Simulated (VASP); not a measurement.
Here is the system:

```yaml
crystal:
  lattice:
    - [2.19221, -3.79702, 0.00000]
    - [2.19221, 3.79702, 0.00000]
    - [0.00000, 0.00000, 7.13745]
  atoms:
    - { symbol: Cd, position: [0.66667, 0.33333, 0.50010] }
    - { symbol: Cd, position: [0.33333, 0.66667, 0.00010] }
    - { symbol: Se, position: [0.66667, 0.33333, 0.87590] }
    - { symbol: Se, position: [0.33333, 0.66667, 0.37590] }
```

Calculation: PBE GGA, VASP's PBE PAW potentials (set 64) (plane waves; VASP 6.6.1). Numerical set-up: 480 eV cut-off, 12×12×6 Γ-centred mesh, Gaussian smearing of 0.050 eV, potentials Cd Se.

Each row applies one change to this cell, which was relaxed at other settings and keeps the small stress of the first row; at a fixed cut-off the stress holds a Pulay part, so it need not integrate to ΔE exactly. Stress is in GPa, positive when the cell is compressed; gaps are those on the k-mesh, and 0.00 means metallic.

```csv
change,ΔE (meV/atom),σxx,σyy,σzz,"largest shear component, with its sign (GPa)",gap (eV)
none,0.0,0.23,0.23,0.44,0.00,0.55
uniaxial strain of +0.5 % along z with the ions relaxed,-0.2,0.10,0.10,0.01,0.00,0.53
uniaxial strain of -0.5 % along z with the ions relaxed,0.6,0.43,0.43,0.76,0.00,0.57
uniaxial strain of +1.0 % along z with the ions relaxed,-0.1,-0.05,-0.05,-0.35,0.00,0.51
uniaxial strain of -1.0 % along z with the ions relaxed,1.5,0.60,0.60,1.14,0.00,0.58
uniaxial strain of +1.5 % along z with the ions relaxed,0.4,-0.19,-0.19,-0.72,0.00,0.49
uniaxial strain of -1.5 % along z with the ions relaxed,___,___,___,___,___,___
uniaxial strain of +2.0 % along z with the ions relaxed,1.1,-0.34,-0.34,-1.06,0.00,0.47
uniaxial strain of -2.0 % along z with the ions relaxed,4.3,0.95,0.95,1.91,0.00,0.59
uniaxial strain of +2.5 % along z with the ions relaxed,2.3,-0.46,-0.46,-1.43,0.00,0.45
uniaxial strain of -2.5 % along z with the ions relaxed,___,___,___,___,___,___
uniaxial strain of +3.0 % along z with the ions relaxed,3.7,-0.59,-0.59,-1.77,0.00,0.44
uniaxial strain of -3.0 % along z with the ions relaxed,8.6,1.35,1.35,2.67,0.00,0.59
```

Question: Fill in the missing entries.

Answer: 
- uniaxial strain of -1.5 % along z with the ions relaxed, ΔE (meV/atom): 2.7
- uniaxial strain of -1.5 % along z with the ions relaxed, σxx: 0.78
- uniaxial strain of -1.5 % along z with the ions relaxed, σyy: 0.78
- uniaxial strain of -1.5 % along z with the ions relaxed, σzz: 1.50
- uniaxial strain of -1.5 % along z with the ions relaxed, largest shear component, with its sign (GPa): 0.00
- uniaxial strain of -1.5 % along z with the ions relaxed, gap (eV): 0.58
- uniaxial strain of -2.5 % along z with the ions relaxed, ΔE (meV/atom): 6.3
- uniaxial strain of -2.5 % along z with the ions relaxed, σxx: 1.15
- uniaxial strain of -2.5 % along z with the ions relaxed, σyy: 1.15
- uniaxial strain of -2.5 % along z with the ions relaxed, σzz: 2.29
- uniaxial strain of -2.5 % along z with the ions relaxed, largest shear component, with its sign (GPa): 0.00
- uniaxial strain of -2.5 % along z with the ions relaxed, gap (eV): 0.59

Failed runs are left out, and for metals the shear rows, which the mesh's noise covers.

The compound is CdSe in the wurtzite structure.
